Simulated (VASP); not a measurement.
All values below come from PBE GGA, VASP's PBE PAW potentials (set 64) (plane waves; VASP).

The input files of a VASP run:

### POSCAR
```
Nd
1.0
  3.6848420000   0.0000000000   0.0000000000
 -1.8424210000   3.1911660000   0.0000000000
  0.0000000000   0.0000000000  11.8183050000
Nd
4
Cart
  0.0000000000   0.0000000000   0.0000000000
  0.0000000000   0.0000000000   5.9091525000
 -0.0000018424   2.1274450637   2.9545762500
  1.8424228424   1.0637209363   8.8637287500
```

File KPOINTS:
```
kpoints
0
gamma
10 10 3
0 0 0
```

### INCAR
```
SYSTEM = Nd
PREC = Accurate
ENCUT = 300
EDIFF = 1E-6
NELM = 100
ALGO = Normal
LREAL = .FALSE.
LASPH = .TRUE.
ISMEAR = -1
SIGMA = 0.1
GGA = PE
LMAXMIX = 6
LWAVE = .FALSE.
LCHARG = .FALSE.
ISIF = 2
ISPIN = 2
LORBIT = 11
```

POTCAR, in this order: Nd (PBE.64 set). Program: vasp_std. The INCAR's line for the spin-polarised start is left out here.

The resulting files:

OSZICAR:
```
...
DAV:  12    -0.339108952755E+02   -0.20397E-01   -0.21472E+00  8714   0.701E+00    0.765E+01
DAV:  13    -0.380320579000E+02   -0.41212E+01   -0.27047E+00  7729   0.940E+00    0.907E+01
DAV:  14    -0.305190080303E+02    0.75130E+01   -0.65335E+00  7713   0.155E+01    0.600E+01
DAV:  15    -0.254931061511E+02    0.50259E+01   -0.15783E+01  7949   0.211E+01    0.303E+01
DAV:  16    -0.250248996250E+02    0.46821E+00   -0.28563E+00  8657   0.104E+01    0.185E+01
DAV:  17    -0.251640340126E+02   -0.13913E+00   -0.23813E+00  8720   0.625E+00    0.197E+01
DAV:  18    -0.250460665879E+02    0.11797E+00   -0.11583E+00  8252   0.525E+00    0.149E+01
DAV:  19    -0.250520124050E+02   -0.59458E-02   -0.63330E-01  8704   0.349E+00    0.171E+01
DAV:  20    -0.252763999952E+02   -0.22439E+00   -0.47656E-01  8704   0.277E+00    0.203E+01
DAV:  21    -0.255144517221E+02   -0.23805E+00   -0.68214E-01  8016   0.340E+00    0.227E+01
DAV:  22    -0.256100723097E+02   -0.95621E-01   -0.13385E+00  7904   0.511E+00    0.237E+01
DAV:  23    -0.257084596144E+02   -0.98387E-01   -0.10436E+00  8480   0.379E+00    0.275E+01
DAV:  24    -0.257830294535E+02   -0.74570E-01   -0.79373E-01  8697   0.238E+00    0.296E+01
DAV:  25    -0.258382577120E+02   -0.55228E-01   -0.53593E-01  8712   0.161E+00    0.297E+01
DAV:  26    -0.258380688703E+02    0.18884E-03   -0.62248E-01  8344   0.312E+00    0.310E+01
DAV:  27    -0.258888686161E+02   -0.50800E-01   -0.44774E-01  8712   0.225E+00    0.328E+01
DAV:  28    -0.259128161401E+02   -0.23948E-01   -0.24634E-01  8544   0.130E+00    0.325E+01
DAV:  29    -0.259439639599E+02   -0.31148E-01   -0.22926E-01  8400   0.162E+00    0.346E+01
DAV:  30    -0.259494509552E+02   -0.54870E-02   -0.13183E-01  8409   0.888E-01    0.336E+01
DAV:  31    -0.259708285876E+02   -0.21378E-01   -0.14136E-01  7912   0.187E+00    0.275E+01
DAV:  32    -0.260309550981E+02   -0.60127E-01   -0.57718E-01  7992   0.411E+00    0.113E+01
DAV:  33    -0.260624568474E+02   -0.31502E-01   -0.38312E-01  8208   0.328E+00    0.672E+00
DAV:  34    -0.260673615702E+02   -0.49047E-02   -0.12045E-01  8584   0.170E+00    0.663E+00
DAV:  35    -0.260698416745E+02   -0.24801E-02   -0.81236E-02  8640   0.106E+00    0.804E+00
DAV:  36    -0.260250596059E+02    0.44782E-01   -0.10096E-01  8288   0.168E+00    0.773E+00
DAV:  37    -0.260043274929E+02    0.20732E-01   -0.50136E-02  8472   0.992E-01    0.770E+00
DAV:  38    -0.259566699712E+02    0.47658E-01   -0.51119E-02  8520   0.104E+00    0.659E+00
DAV:  39    -0.259592669533E+02   -0.25970E-02   -0.20771E-02  8513   0.555E-01    0.664E+00
DAV:  40    -0.259489147802E+02    0.10352E-01   -0.15736E-02  8488   0.456E-01    0.679E+00
DAV:  41    -0.259256340078E+02    0.23281E-01   -0.13616E-02  8321   0.573E-01    0.701E+00
DAV:  42    -0.259209765969E+02    0.46574E-02   -0.74265E-03  8688   0.294E-01    0.711E+00
DAV:  43    -0.259646951762E+02   -0.43719E-01   -0.29327E-02  7825   0.149E+00    0.588E+00
DAV:  44    -0.259918953375E+02   -0.27200E-01   -0.11294E-01  8160   0.231E+00    0.387E+00
DAV:  45    -0.260026291900E+02   -0.10734E-01   -0.53437E-02  8681   0.147E+00    0.355E+00
DAV:  46    -0.260210005472E+02   -0.18371E-01   -0.76988E-02  8384   0.149E+00    0.256E+00
DAV:  47    -0.260347501101E+02   -0.13750E-01   -0.60256E-02  8657   0.112E+00    0.296E+00
DAV:  48    -0.260416817312E+02   -0.69316E-02   -0.48627E-02  8640   0.753E-01    0.325E+00
DAV:  49    -0.260320437471E+02    0.96380E-02   -0.25281E-02  8351   0.114E+00    0.230E+00
DAV:  50    -0.260318190048E+02    0.22474E-03   -0.15186E-02  8400   0.111E+00    0.147E+00
DAV:  51    -0.260355107576E+02   -0.36918E-02   -0.53947E-03  8221   0.470E-01    0.167E+00
DAV:  52    -0.260336058842E+02    0.19049E-02   -0.80175E-03  7832   0.735E-01    0.126E+00
DAV:  53    -0.260330855575E+02    0.52033E-03   -0.56781E-03  8729   0.558E-01    0.650E-01
DAV:  54    -0.260334294822E+02   -0.34392E-03   -0.40685E-03  8712   0.495E-01    0.368E-01
DAV:  55    -0.260336605583E+02   -0.23108E-03   -0.39318E-03  8728   0.425E-01    0.344E-01
DAV:  56    -0.260338313810E+02   -0.17082E-03   -0.20815E-03  8403   0.421E-01    0.162E-01
DAV:  57    -0.260339438972E+02   -0.11252E-03   -0.72421E-04  8632   0.124E-01    0.136E-01
DAV:  58    -0.260339920008E+02   -0.48104E-04   -0.49502E-04  7970   0.827E-02    0.131E-01
DAV:  59    -0.260340516169E+02   -0.59616E-04   -0.40556E-04  7672   0.577E-02    0.900E-02
DAV:  60    -0.260340967522E+02   -0.45135E-04   -0.37608E-04  6280   0.416E-02    0.829E-02
DAV:  61    -0.260341334088E+02   -0.36657E-04   -0.33952E-04  6073   0.454E-02    0.815E-02
DAV:  62    -0.260341401701E+02   -0.67613E-05   -0.36320E-04  8008   0.769E-02    0.378E-02
DAV:  63    -0.260341647433E+02   -0.24573E-04   -0.30328E-04  6442   0.432E-02    0.326E-02
DAV:  64    -0.260342008847E+02   -0.36141E-04   -0.26916E-04  5952   0.370E-02    0.328E-02
DAV:  65    -0.260342260291E+02   -0.25144E-04   -0.26569E-04  6016   0.382E-02    0.339E-02
DAV:  66    -0.260342651316E+02   -0.39102E-04   -0.25518E-04  6025   0.527E-02    0.160E-02
DAV:  67    -0.260342873661E+02   -0.22235E-04   -0.21034E-04  5408   0.341E-02    0.113E-02
DAV:  68    -0.260343062043E+02   -0.18838E-04   -0.18540E-04  5128   0.256E-02    0.136E-02
DAV:  69    -0.260343221434E+02   -0.15939E-04   -0.17567E-04  4640   0.227E-02    0.140E-02
DAV:  70    -0.260343448794E+02   -0.22736E-04   -0.20664E-04  4336   0.211E-02    0.159E-02
DAV:  71    -0.260343679647E+02   -0.23085E-04   -0.21473E-04  4120   0.285E-02    0.132E-02
DAV:  72    -0.260343845268E+02   -0.16562E-04   -0.16828E-04  4313   0.166E-02    0.141E-02
DAV:  73    -0.260343983177E+02   -0.13791E-04   -0.14252E-04  3807   0.167E-02    0.147E-02
DAV:  74    -0.260344138520E+02   -0.15534E-04   -0.14548E-04  3769   0.140E-02    0.165E-02
DAV:  75    -0.260344271354E+02   -0.13283E-04   -0.13739E-04  3513   0.147E-02    0.182E-02
DAV:  76    -0.260344402163E+02   -0.13081E-04   -0.13791E-04  3465   0.111E-02    0.216E-02
DAV:  77    -0.260344605420E+02   -0.20326E-04   -0.18022E-04  3684   0.175E-02    0.193E-02
DAV:  78    -0.260344750833E+02   -0.14541E-04   -0.14455E-04  4221   0.125E-02    0.196E-02
DAV:  79    -0.260344894513E+02   -0.14368E-04   -0.13989E-04  3421   0.124E-02    0.200E-02
DAV:  80    -0.260345012600E+02   -0.11809E-04   -0.12506E-04  3344   0.121E-02    0.227E-02
DAV:  81    -0.260345159924E+02   -0.14732E-04   -0.13640E-04  3351   0.110E-02    0.230E-02
DAV:  82    -0.260345284163E+02   -0.12424E-04   -0.12583E-04  3343   0.106E-02    0.244E-02
DAV:  83    -0.260345417249E+02   -0.13309E-04   -0.13312E-04  3303   0.959E-03    0.251E-02
DAV:  84    -0.260345555466E+02   -0.13822E-04   -0.13768E-04  3303   0.948E-03    0.282E-02
DAV:  85    -0.260345684350E+02   -0.12888E-04   -0.12616E-04  3279   0.939E-03    0.286E-02
DAV:  86    -0.260345809063E+02   -0.12471E-04   -0.11953E-04  3335   0.898E-03    0.302E-02
DAV:  87    -0.260345897472E+02   -0.88409E-05   -0.88858E-05  3227   0.764E-03    0.306E-02
DAV:  88    -0.260345983654E+02   -0.86182E-05   -0.85394E-05  3514   0.765E-03    0.314E-02
DAV:  89    -0.260346075068E+02   -0.91413E-05   -0.10117E-04  3227   0.837E-03    0.354E-02
DAV:  90    -0.260346241068E+02   -0.16600E-04   -0.15053E-04  3362   0.127E-02    0.318E-02
DAV:  91    -0.260346359985E+02   -0.11892E-04   -0.11104E-04  4455   0.160E-02    0.250E-02
DAV:  92    -0.260346431930E+02   -0.71945E-05   -0.73259E-05  4779   0.164E-02    0.206E-02
DAV:  93    -0.260346484543E+02   -0.52613E-05   -0.53472E-05  3943   0.141E-02    0.187E-02
DAV:  94    -0.260346535144E+02   -0.50601E-05   -0.50030E-05  4111   0.129E-02    0.171E-02
DAV:  95    -0.260346583223E+02   -0.48079E-05   -0.47873E-05  4319   0.140E-02    0.144E-02
DAV:  96    -0.260346634250E+02   -0.51027E-05   -0.59738E-05  5280   0.240E-02    0.862E-03
DAV:  97    -0.260346678895E+02   -0.44644E-05   -0.44973E-05  4210   0.197E-02    0.765E-03
DAV:  98    -0.260346716794E+02   -0.37899E-05   -0.38858E-05  3509   0.117E-02    0.772E-03
DAV:  99    -0.260346753121E+02   -0.36327E-05   -0.36459E-05  3463   0.133E-02    0.781E-03
DAV: 100    -0.260346788752E+02   -0.35631E-05   -0.34613E-05  3306   0.929E-03
   1 F= -.26034679E+02 E0= -.25803027E+02  d E =-.463303E+00  mag=    16.4897
```

OUTCAR:
```
------------------------ aborting loop EDIFF was not reached (unconverged)  ----------------------------
  FORCE on cell =-STRESS in cart. coord.  units (eV):
  Direction    XX          YY          ZZ          XY          YZ          ZX
  --------------------------------------------------------------------------------------
  Total       -1.2309290     -1.2309284     -1.1747035      0.0000000      0.0000000     -0.0000000
  in kB      -14.1912330    -14.1912260    -13.5430152      0.0000000      0.0000000     -0.0000000
  external PRESSURE =     -13.9751581 kB  Pullay stress =       0.0000000 kB
  volume of cell :      138.97
      direct lattice vectors                 reciprocal lattice vectors
     3.684842000  0.000000000  0.000000000     0.271382057  0.156682542  0.000000000
    -1.842421000  3.191166000  0.000000000     0.000000000  0.313365083  0.000000000
     0.000000000  0.000000000 11.818305000     0.000000000  0.000000000  0.084614503
 POSITION                                       TOTAL-FORCE (eV/Angst)
 -----------------------------------------------------------------------------------
      0.00000      0.00000      0.00000        -0.000000      0.000000      0.000000
      0.00000      0.00000      5.90915        -0.000000      0.000000      0.000000
     -0.00000      2.12745      2.95458         0.000000     -0.000000      0.000000
      1.84242      1.06372      8.86373        -0.000000      0.000000      0.000000
 -----------------------------------------------------------------------------------
    total drift:                                0.000000     -0.000000      0.000000
  FREE ENERGIE OF THE ION-ELECTRON SYSTEM (eV)
  ---------------------------------------------------
  free  energy   TOTEN  =       -26.0346788752 eV

  energy  without entropy=      -25.5713758627  energy(sigma->0) =      -25.80302737

 total charge

# of ion       s       p       d       f       tot
--------------------------------------------------
    1        2.011   5.349   0.551   3.273  11.184
    2        2.011   5.349   0.551   3.273  11.184
    3        2.012   5.353   0.545   3.274  11.184
    4        2.012   5.353   0.545   3.274  11.184
--------------------------------------------------
tot          8.046  21.405   2.193  13.094  44.737

 magnetization (x)

# of ion       s       p       d       f       tot
--------------------------------------------------
    1       -0.006  -0.074   0.227   3.246   3.393
    2       -0.006  -0.074   0.227   3.246   3.393
    3       -0.008  -0.071   0.199   3.250   3.369
    4       -0.008  -0.071   0.199   3.250   3.369
--------------------------------------------------
tot         -0.029  -0.290   0.852  12.991  13.524
```
(Selected blocks of OUTCAR.)

File stdout:
```
...
 -----------------------------------------------------------------------------
|                                                                             |
|           W    W    AA    RRRRR   N    N  II  N    N   GGGG   !!!           |
|           W    W   A  A   R    R  NN   N  II  NN   N  G    G  !!!           |
|           W    W  A    A  R    R  N N  N  II  N N  N  G       !!!           |
|           W WW W  AAAAAA  RRRRR   N  N N  II  N  N N  G  GGG   !            |
|           WW  WW  A    A  R   R   N   NN  II  N   NN  G    G                |
|           W    W  A    A  R    R  N    N  II  N    N   GGGG   !!!           |
|                                                                             |
|     The electronic self-consistency was not achieved in the given           |
|     number of steps (NELM). The forces and other quantities evaluated       |
|     might not be reliable so examine the results carefully. If you find     |
|     spurious results, we suggest increasing NELM, if you were close to      |
|     convergence or switching to a different ALGO or adjusting the           |
|     density mixing parameters otherwise.                                    |
|                                                                             |
 -----------------------------------------------------------------------------

 -----------------------------------------------------------------------------
|                                                                             |
|           W    W    AA    RRRRR   N    N  II  N    N   GGGG   !!!           |
|           W    W   A  A   R    R  NN   N  II  NN   N  G    G  !!!           |
|           W    W  A    A  R    R  N N  N  II  N N  N  G       !!!           |
|           W WW W  AAAAAA  RRRRR   N  N N  II  N  N N  G  GGG   !            |
|           WW  WW  A    A  R   R   N   NN  II  N   NN  G    G                |
|           W    W  A    A  R    R  N    N  II  N    N   GGGG   !!!           |
|                                                                             |
|     Your highest band is occupied at some k-points! Unless you are          |
|     performing a calculation for an insulator or semiconductor, without     |
|     unoccupied bands, you have included TOO FEW BANDS!! Please increase     |
|     the parameter NBANDS in file INCAR to ensure that the highest band      |
|     is unoccupied at all k-points. It is always recommended to include      |
|     a few unoccupied bands to accelerate the convergence of                 |
|     molecular-dynamics runs (even for insulators or semiconductors),        |
|     since the presence of unoccupied bands improves wavefunction            |
|     prediction and helps to suppress 'band-crossings'.                      |
|                                                                             |
 -----------------------------------------------------------------------------

   1 F= -.26034679E+02 E0= -.25803027E+02  d E =-.463303E+00  mag=    16.4897
```

Convergence was not reached.

At this cut-off the stress carries a Pulay error, which pulls relaxed volumes low. The run starts ferromagnetic, with 3 μB on each atom; real Nd orders antiferromagnetically at low temperature, and no other order is compared here.

The structure comes from a computed database's Nd entry; how it stands against other phases isn't given here. The cell was not relaxed at this level. The run is one of a series of settings (ISMEAR = -1, SIGMA = 0.1 against the base run), some of them coarse on purpose. VASP warned that the highest band is occupied, so more bands are needed.
